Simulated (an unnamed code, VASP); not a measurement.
**SnPtSe3S (1T-SnSSe under 1T-PtSe2, AC): VASP beside the unnamed code**

One calculation is typed for both programs; each brings its own data sets. How far apart do they land? Of the first pair: The structure shown is the start of the unnamed-code relaxation below; VASP solves that cell, so the two are compared at the walk's first step.

Method: plane waves, with VASP 6.6.1 beside it; PBE with D3(BJ), in the unnamed code.

## (1) The starting structure

The cell holds 6 atoms: 3 Se, 1 Sn, 1 S and 1 Pt. Its edges and angles: a = 3.768 Å, b = 3.768 Å, c = 45.766 Å, α = 90.0°, β = 90.0°, γ = 120.0°. Vacuum lies along c.

As a file:

```cif
data_structure
_symmetry_space_group_name_H-M 'P 1'
_symmetry_Int_Tables_number 1
_cell_length_a 3.7675
_cell_length_b 3.7675
_cell_length_c 45.7656
_cell_angle_alpha 90.000
_cell_angle_beta 90.000
_cell_angle_gamma 120.000
_cell_volume 562.57
loop_
_atom_site_label
_atom_site_type_symbol
_atom_site_fract_x
_atom_site_fract_y
_atom_site_fract_z
_atom_site_occupancy
Se1 Se 0.66667 0.33333 0.41953 1
Se2 Se 0.33333 0.66667 0.53092 1
Se3 Se 0.00000 0.00000 0.58047 1
Sn4 Sn 0.00000 0.00000 0.44473 1
S5 S 0.33333 0.66667 0.46428 1
Pt6 Pt 0.66667 0.33333 0.55570 1
```

## (2) the unnamed code: relaxation, PBE with D3(BJ)

The unnamed code runs on its default PAW (the set named soft_2) files.

The two programs are compared at the cell with which this relaxation starts, whose forces are those of its first step.

File input.yaml:

```yaml
crystal:
  lattice:
    - [3.7675, 0.0, 0.0]
    - [-1.88375, 3.2627507088, 0.0]
    - [0.0, 0.0, 45.7655888139]
  atoms:
    - { symbol: Se, position: [0.6666666667, 0.3333333333, 0.4195291812] }
    - { symbol: Sn, position: [0.0, 0.0, 0.4447324803] }
    - { symbol: S, position: [0.3333333333, 0.6666666667, 0.4642761422] }
    - { symbol: Se, position: [0.3333333333, 0.6666666667, 0.5309201006] }
    - { symbol: Pt, position: [0.6666666667, 0.3333333333, 0.5556954598] }
    - { symbol: Se, position: [0.0, 0.0, 0.5804708188] }
  periodic: [true, true, false]
kpoints:
  mp_grid: { grid: [12, 12, 1] }
hamiltonian:
  xc: pbe
  dispersion: d3bj
scf:
  occupations: { method: fermi_dirac, width: 0.05 }
  convergence: { dr2_threshold: 1.0e-09 }
relax:
  f_tol: 0.004
  max_steps: 90
  cell: {}
output:
  write_potential: true
  write_density: true
  volumetric_format: npy
```

Command:

```sh
$ dft run input.yaml --threads 2 --pin off --max-ram 3072MiB --backend cpu --events-out ev --progress --plain --runs-dir out
```

Numbers of over 12 decimals in the logs are rounded to 6 here.

Log:

```text
Warning: relax.cell: scf.convergence.dr2_threshold = 1e-9 eV is looser than the 1.98962955536e-10 eV advised for a relaxation that steers and ends on the stress (1e-10 eV for each atom of the cell: 6, times the square of relax.cell.stress_2d_tol = 0.05 N/m over 17.4 Å (the atoms' height at the walk's start and 5 Å past either face), 2.879e-2 GPa, over a crystal's default 0.05). What an SCF threshold leaves in a stress goes as its square root, and in the free energy as the threshold itself, and one threshold admits the most on a small cell: [figures from the program's tests cut] Set scf.convergence.dr2_threshold to 1.98962955536e-10 eV or tighter. [rest of the remark cut]
Engine: dft, x86_64-unknown-linux-gnu
Pseudopotentials: kind: paw
Pseudopotential: Se, paw, valence charge 16, recommended cutoff 420 eV (normal), Se.paw
Pseudopotential: Sn, paw, valence charge 14, recommended cutoff 420 eV (normal), Sn.paw
Pseudopotential: S, paw, valence charge 6, recommended cutoff 420 eV (normal), S.paw
Pseudopotential: Pt, paw, valence charge 18, recommended cutoff 420 eV (normal), Pt.paw
Functional definition: PBE
  parameter kappa = 0.804
  parameter beta = 0.066725
  exchange = pbe_x(kappa = kappa, mu = beta*pi^2/3)
  correlation = pbe_c(beta = beta)
Crystal: 6 atoms, lattice volume = 562.570 Å³
Basis set: ecut = 420 eV, 11037 PW (Γ), exchange–correlation on 54×54×640 points (8 copies of the dense FFT grid, shifted against one another)
Bands: 52, of which v1, the nominal top of the filled ones, is band 43 counted from 1 (42 counted from 0)
Symmetry: 6 space group operations
Space group: P3m1 (ITA 156), of the structure as read, at distance tolerance 8.3e-5 Å
k-points: 19 of 144 (time reversal used)
Non-local potential: Se, projectors of the file, l = 0: 2, l = 1: 2, l = 2: 3, l = 3: 1
Non-local potential: Sn, projectors of the file, l = 0: 2, l = 1: 2, l = 2: 2, l = 3: 2
Non-local potential: S, projectors of the file, l = 0: 2, l = 1: 2, l = 2: 2
Non-local potential: Pt, projectors of the file, l = 0: 3, l = 1: 2, l = 2: 2, l = 3: 1
PAW form: soft (Blöchl's): semilocal exchange-correlation on the pseudo side does not see the compensation charge
PAW one-centre angular grid: Se, 590 points (default); XC on 64 Gauss nodes
PAW one-centre angular grid: Sn, 590 points (default); XC on 64 Gauss nodes
PAW one-centre angular grid: S, 110 points (default); XC on 64 Gauss nodes
PAW one-centre angular grid: Pt, 590 points (default); XC on 64 Gauss nodes
Initial density: superposition of atomic densities (neutral atoms: chi_scale 0, normalization atom), corrected by the library's trained network
Initial wavefunctions: pseudopotential atomic-orbital guess
Functional: x = pbe(κ = 0.804, μ = 0.219515), c = pbe(β = 0.066725)
SCF iter   1: F=—  HF=-35857.368061 eV  |F-HF|=—  |Δ(HF+E_count)|=         —  Δρ=2.25e-3  dr2=6.76e-2  ethr=1.77e-3  ⟨swp⟩=17.5  Hψ=6515  notcnv=0  defer=19
preconditioner: auto → Resta (q_TF=auto, 1.995 Å⁻¹)  ε∞=1.9  [insulator: Δε(μ)=0.499 eV  Ē_g=10.249 eV  σ=0.050 eV  W_gap=0.97  n_scr=70 (ndim 8)  ℏωp=9.7 eV  f_vac=0.760  D(μ)=0.01/eV (n_scr^D=0)  ε∞_Penn≈1.9  vacuum switching on, ρ_ref=7.6e-3 e/Å³]
SCF iter   2: F=—  HF=-35857.360102 eV  |F-HF|=—  |Δ(HF+E_count)|=   7.96e-3  Δρ=1.42e-3  dr2=6.68e-2  ethr=7.86e-5  ⟨swp⟩=4.0  Hψ=2513  notcnv=0  defer=45
preconditioner: auto → LDOS  [insulator: Δε(μ)=0.177 eV  Ē_g=10.162 eV  σ=0.050 eV  W_gap=0.50  n_scr=70 (ndim 8)  ℏωp=9.7 eV  f_vac=0.760  D(μ)=0.19/eV (n_scr^D=2)  ε∞_Penn≈1.9  β→1.0]
SCF iter   3: F=—  HF=-35857.357752 eV  |F-HF|=—  |Δ(HF+E_count)|=   2.35e-3  Δρ=9.36e-4  dr2=3.62e-2  ethr=7.76e-5  ⟨swp⟩=3.9  Hψ=1707  notcnv=0  defer=45
SCF iter   4: F=—  HF=-35857.354205 eV  |F-HF|=—  |Δ(HF+E_count)|=   3.55e-3  Δρ=3.86e-4  dr2=3.71e-3  ethr=4.21e-5  ⟨swp⟩=2.4  Hψ=1444  notcnv=0  defer=44
SCF iter   5: F=—  HF=-35857.353814 eV  |F-HF|=—  |Δ(HF+E_count)|=   3.90e-4  Δρ=1.51e-4  dr2=6.31e-4  ethr=4.31e-6  ⟨swp⟩=2.9  Hψ=1513  notcnv=0  defer=44
SCF iter   6: F=—  HF=-35857.353765 eV  |F-HF|=—  |Δ(HF+E_count)|=   4.95e-5  Δρ=3.75e-5  dr2=8.67e-6  ethr=7.34e-7  ⟨swp⟩=2.8  Hψ=1344  notcnv=0  defer=44
SCF iter   7: F=—  HF=-35857.353686 eV  |F-HF|=—  |Δ(HF+E_count)|=   7.91e-5  Δρ=2.05e-5  dr2=9.95e-6  ethr=1.01e-8  ⟨swp⟩=3.6  Hψ=2203  notcnv=0  defer=44
[...]
eigensolver tolerance schedule: the retry pair's looser diagonalisation over-reported the residual by 1901.72 of it (diagonalisation noise at 0.60 of the residual, at the tolerance the schedule requests for it); recorded, not acted on — ethr = c·dr2/N_el stays at c = 1.0e-1
preconditioner: auto → LDOS  [insulator: Δε(μ)=0.355 eV  Ē_g=9.316 eV  σ=0.050 eV  W_gap=0.91  n_scr=70 (ndim 8)  ℏωp=9.8 eV  f_vac=0.724  D(μ)=0.16/eV (n_scr^D=2)  ε∞_Penn≈2.1  β→1.0]
SCF iter   2: F=—  HF=-35860.524900 eV  |F-HF|=—  |Δ(HF+E_count)|=   1.43e-4  Δρ=6.46e-6  dr2=1.84e-7  ethr=3.22e-10  ⟨swp⟩=4.9  Hψ=3219  notcnv=0
SCF iter   3: F=—  HF=-35860.524900 eV  |F-HF|=—  |Δ(HF+E_count)|=   1.03e-7  Δρ=2.24e-6  dr2=4.48e-8  ethr=2.14e-10  ⟨swp⟩=2.7  Hψ=1846  notcnv=0
SCF iter   4: F=—  HF=-35860.524900 eV  |F-HF|=—  |Δ(HF+E_count)|=   2.56e-9  Δρ=8.69e-7  dr2=8.60e-9  ethr=5.21e-11  ⟨swp⟩=3.1  Hψ=1838  notcnv=0
SCF iter   5: F=-35860.524900 eV  HF=-35860.524900 eV  |F-HF|=3.49e-10  |Δ(HF+E_count)|=  9.68e-10  Δρ=1.83e-7  dr2=4.88e-10  ethr=1.16e-12  ⟨swp⟩=16.3  Hψ=8541  notcnv=0
SCF 11 converged in 5 iterations: F = -35860.524900 eV  dr2 = 4.88e-10
relax step  11: F+E_penalty+E_count = -35860.52490021 eV  Δ(F+E_penalty+E_count) = +6.910e-4 eV  max|allowed force component| = 3.345e-3 eV/Å  Δτ_max = 0.0000 Å  P = -0.040 N/m  Ω = 549.838 Å³  fix = [c, alpha, beta]  reactions: c -0.000 N/m  stress off target by 4.05e-2 N/m on what of the cell is left free  SCF on the basis re-selected at this cell (its energy is not comparable with the rows above)  (5 SCF iters)
basis re-selected at this cell: Δ(F+E_penalty+E_count) = +6.910e-4 eV, ΔP = -0.023 N/m vs the last step (what re-selecting the basis moved, of the pressure what is left beyond the Pulay correction that the steps carried, after the strain that the cell walked since its last selection, with what the two solves' SCF thresholds leave and, on support functions, any second-order correction that the steps lacked; it is no measure of the basis error at this ecutwfc). The dense FFT grid was sized anew with the basis: this SCF ran on 25×25×320 points, the steps before it on 27×27×320, so part of this shift can come from that change (see relax.cell in the input reference). [rest of the remark cut]
WARN: The output density's exchange-correlation potential varies sharply where the density is thin. Do not read a vacuum level from v_tot or v_xc, or from such a field of the output density. On a cell that repeats whose density bears no net charge and no dipole along the vacuum's axis use v_es (v_loc + v_h of the components); under efield.dipole_correction with no amplitude use v_es + v_field, which holds any externa [...]
SCF converged after 5 iterations
Free energy (F): -35860.524900 eV
Harris-Foulkes:  -35860.524900 eV  (|F-HF|=3.49e-10)
Internal energy: -35860.522867 eV  (E = F + TS)
E sigma→0 (E₀):  -35860.523883 eV
Entropy (-TS):   -0.002034 eV (-0.339 meV/atom)
Fermi energy:    -5.316233 eV
--- Per-component energies (eV) ---
  E_band       = -2819.040194
  E_kinetic    = 1285.581183
  E_local      = -422567.737774  (includes V_loc(G=0)·N_el)
  E_nonlocal   = -1588.719210
  E_hartree    = 210416.442394
  E_xc         = -1051.845564
  E_vxc        = -778.346313  (∫ρ·V_xc dr)
  E_paw        = -19931.085321  (= ΣΔE_a)
  E_vpaw       = -2.707867  (= ΣTr[D̂ρ^β])
  E_aug_tail   = -0.001588  (compensation charges beyond the density's cutoff)
  E_ewald      = 197578.668851
  E_disp       = -1.825836  (pairwise vdW)
  E_smearing   = -0.002034  (= −TS)
  E_closure    = 0.000000  (closes the sum)
  Σ components = -35860.524900   (vs F -35860.524900, Δ=0.00e0)
--- Forces (eV/Å), atoms counted from 1 ---
  atom   1  Se     0.00000000     0.00000000     0.00204177
  atom   2  Sn     0.00000000     0.00000000     0.00070872
  atom   3  S     -0.00000000    -0.00000000    -0.00232779
  atom   4  Se     0.00000000    -0.00000000     0.00333932
  atom   5  Pt     0.00000000     0.00000000    -0.00042123
  atom   6  Se     0.00000000     0.00000000    -0.00334539
  max |Σ_I F_I| component: 4.59e-6 eV/Å
--- 2D stress c σ (N/m, compression-positive) ---
       -0.040486      -0.000000      -0.000000
       -0.000000      -0.040486      -0.000000
       -0.000000      -0.000000      -0.000000
  P = ½ c Tr σ = -0.0405 N/m
--- Band table (eV; the first three rows and the last of 19) ---
  k-point 0: bands = [... 39 lower, -6.0675, -6.0564, -5.5591, -5.5591, -4.2517, -2.7353, -2.5814, -2.5814, ... 5 higher]
  k-point 1: bands = [... 39 lower, -6.0884, -5.9264, -5.5837, -5.5555, -3.9333, -3.0749, -2.6942, -2.3004, ... 5 higher]
  k-point 2: bands = [... 39 lower, -6.1695, -5.7578, -5.6280, -5.6271, -3.8924, -3.7116, -2.8979, -1.9811, ... 5 higher]
  k-point 18: bands = [... 39 lower, -7.2770, -7.0506, -6.5152, -6.4394, -4.1953, -3.7393, -3.7175, -0.7476, ... 5 higher]
  the weakly bound empty levels are not read free of the cell's end (no_gap_told)
--- Relaxed structure (10 steps of the walk, 9 accepted, 1 SCFs on fresh bases) ---
  F+E_penalty+E_count = -35860.52490021 eV   max|allowed force component| = 3.345e-3 eV/Å   (the final SCF, on the basis selected at the relaxed cell)
  cell:  # Å, volume = 549.8384 Å³
    - [3.724626, -1.586648540025187e-18, 0]
    - [-1.862313, 3.225621, 0]
    - [0, 0, 45.7655888139]
  atoms:
    - { symbol: Se, position: [0.666667, 0.333333, 0.394564] }
    - { symbol: Sn, position: [-6.564395240468341e-18, 0, 0.430130] }
    - { symbol: S, position: [0.333333, 0.666667, 0.462292] }
    - { symbol: Se, position: [0.333333, 0.666667, 0.540860] }
    - { symbol: Pt, position: [0.666667, 0.333333, 0.569520] }
    - { symbol: Se, position: [7.996150647893765e-18, 0, 0.598258] }
```

It took 12 min on 2 threads of Intel Xeon at 2.50GHz (Skylake/Cascade Lake), shared host; peak memory 1.1 GiB.

## (3) VASP: single point, PBE with D3(BJ), start cell, pair 1

The same cell, functional, mesh and smearing now go to VASP, with its own data sets.

Lines of VASP's logs that name or quote its potential files are left out.

File INCAR:

```
SYSTEM = SnPtSe3S
PREC = Accurate
ENCUT = 400
EDIFF = 1E-06
NELM = 120
ISMEAR = -1
SIGMA = 0.05
LREAL = .FALSE.
ALGO = Normal
GGA = PE
IVDW = 12
NBANDS = 30
LASPH = .TRUE.
LORBIT = 11
LWAVE = .FALSE.
LCHARG = .FALSE.
ISIF = 2
LDIPOL = .TRUE.
IDIPOL = 3
DIPOL = 0.5 0.5 0.499
LVHAR = .TRUE.
GGA_COMPAT = .FALSE.
EFERMI = MIDGAP
NELMDL = -8
KPAR = 2
```

File POSCAR:

```
SnPtSe3S
1.0
    3.7675000000      0.0000000000      0.0000000000
   -1.8837500000      3.2627510000      0.0000000000
    0.0000000000      0.0000000000     45.7655890000
Se Sn S Pt
3 1 1 1
Direct
    0.6666666667      0.3333333333      0.4195291794
    0.3333333333      0.6666666667      0.5309200981
    0.0000000000      0.0000000000      0.5804708206
    0.0000000000      0.0000000000      0.4447324823
    0.3333333333      0.6666666667      0.4642761399
    0.6666666667      0.3333333333      0.5556954593
```

File KPOINTS:

```
Automatic mesh
0
Gamma
12 12 1
0 0 0
```

The projector-augmented-wave data sets are Se, Sn_d, S and Pt (PBE family, release 64).

Command:

```sh
$ mpirun -np 2 vasp_std
```

Log:

```text
[banner, memory and clock lines left out]
running    2 mpi-ranks, on    1 nodes
 distrk:  each k-point on    1 cores,    2 groups
 distr:  one band on    1 cores,    1 groups

 POSCAR found type information on POSCAR SeSnS Pt
 POSCAR found :  4 types and       6 ions
 LDA part: xc-table for (Slater+PW92), standard interpolation
 POSCAR, INCAR and KPOINTS ok, starting setup
 FFT: planning ... GRIDC
 FFT: planning ... GRID_SOFT
 FFT: planning ... GRID
 WAVECAR not read
 entering main loop
       N       E                     dE             d eps       ncg     rms          rms(c)
DAV:   1     0.382387163021E+03    0.38239E+03   -0.15968E+04  1316   0.100E+03
DAV:   2     0.266210881285E+02   -0.35577E+03   -0.34262E+03  1632   0.233E+02
DAV:   3    -0.231746888247E+02   -0.49796E+02   -0.49068E+02  1454   0.106E+02
DAV:   4    -0.248012147061E+02   -0.16265E+01   -0.16077E+01  1456   0.226E+01
DAV:   5    -0.248495036437E+02   -0.48289E-01   -0.48243E-01  1636   0.349E+00
DAV:   6    -0.248506267394E+02   -0.11231E-02   -0.11230E-02  1606   0.531E-01
DAV:   7    -0.248506656412E+02   -0.38902E-04   -0.38900E-04  1698   0.860E-02
DAV:   8    -0.248506664323E+02   -0.79114E-06   -0.79153E-06  1436   0.115E-02    0.186E+01
DAV:   9    -0.235643557149E+02    0.12863E+01   -0.50763E+00  1328   0.208E+01    0.118E+01
DAV:  10    -0.234869533837E+02    0.77402E-01   -0.28401E+00  1294   0.131E+01    0.462E+00
DAV:  11    -0.233345543984E+02    0.15240E+00   -0.37094E-01  1320   0.563E+00    0.117E+00
DAV:  12    -0.233281308386E+02    0.64236E-02   -0.10110E-01  1330   0.221E+00    0.565E-01
DAV:  13    -0.233264741324E+02    0.16567E-02   -0.16237E-02  1320   0.814E-01    0.308E-01
DAV:  14    -0.233264747090E+02   -0.57667E-06   -0.13646E-03  1432   0.292E-01    0.154E-01
[...]
DAV:  22    -0.233267596576E+02   -0.25056E-04   -0.86316E-07   982   0.313E-03    0.284E-03
DAV:  23    -0.233267776358E+02   -0.17978E-04   -0.89723E-07   988   0.238E-03    0.187E-03
DAV:  24    -0.233267840902E+02   -0.64543E-05   -0.18824E-07   888   0.172E-03    0.804E-04
DAV:  25    -0.233267875218E+02   -0.34316E-05   -0.82360E-08   864   0.130E-03    0.668E-04
DAV:  26    -0.233267893802E+02   -0.18584E-05   -0.36386E-08   870   0.810E-04    0.621E-04
DAV:  27    -0.233267904021E+02   -0.10219E-05   -0.14128E-08   780   0.663E-04    0.248E-04
DAV:  28    -0.233267915330E+02   -0.11309E-05   -0.20396E-08   798   0.447E-04    0.224E-04
DAV:  29    -0.233267916948E+02   -0.16182E-06   -0.39060E-09   780   0.317E-04
   1 F= -.25385204E+02 E0= -.25384656E+02  d E =-.109629E-02
```

[end of part 1 of 2]

[Lines on the potential files, build, host, timing and source positions are cut from VASP's logs without a mark.]

[Logs are printed without paths, hosts, clocks, repeated set-up lines and the standing remarks that a program may print on its own settings, such as how far it seeks lower states.]

[Hosts, paths, dates, database ids (printed as entryN), source tags and the programs' standing remarks are cut or masked in the printed files.]

[VASP runs that did not converge can be left out without a line of their own.]
